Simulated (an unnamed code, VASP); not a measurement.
Two plane-wave programs on WSeS

```
W S Se
1.0
     3.22151    0.00000    0.00000
    -1.61076    2.78991    0.00000
     0.00000    0.00000   32.00000
W S Se
1 1 1
Direct
  0.00000 0.00000 0.50183
  0.33333 0.66667 0.55004
  0.33333 0.66667 0.44813
```

The cell was built by a generator and needn't be a form met in nature.

Alike in both runs: functional PBE; dispersion D3(BJ); k mesh 6 × 6 × 1; occupations gaussian, width 0.1 eV; no spin polarisation.

The unnamed code relaxed the structure, and its values are those at the end. VASP's run is a single point on that final structure, the one shown.

|  | VASP | unnamed code |
| --- | --- | --- |
| version | VASP 6.6.1 | unnamed code |
| potentials or method | VASP PAW PBE potentials, release 64 (W_sv, S, Se) | scalar-relativistic, plane waves, PAW |
| plane-wave cutoff (eV) | 520 | 420 |
| valence electrons in the cell | 26 | 36 |

The unnamed code gave:

* gap on the k mesh at the Fermi level (eV): 1.79
* least direct gap on the mesh (eV): 1.81
* rms of the force components (eV/Å): 0.000

**Question.** What did VASP give for the same quantities?

**Answer.** gap on the k mesh at the Fermi level (eV): 1.79; least direct gap on the mesh (eV): 1.81; rms of the force components (eV/Å): 0.021.

The two sets of potentials don't hold the same shells in valence.

Caveats: spin-orbit coupling is left out, which moves the levels of the heavy elements. A hybrid or GW would open this gap; PBE tends to underestimate it.

How long it took:

- unnamed code: 36 s of wall time on 1 thread of an Intel Xeon Platinum 8488C (Sapphire Rapids), started by `dft run input.yaml --threads 1 --pin off --max-ram 3072MiB --backend cpu --events-out ev --progress --plain --runs-dir out`.

Each run was timed once on a host shared with other jobs, which can slow it. The unnamed code's time covers its whole relaxation, of 8 steps. The unnamed code was a development build. These times show the scale of the cost.
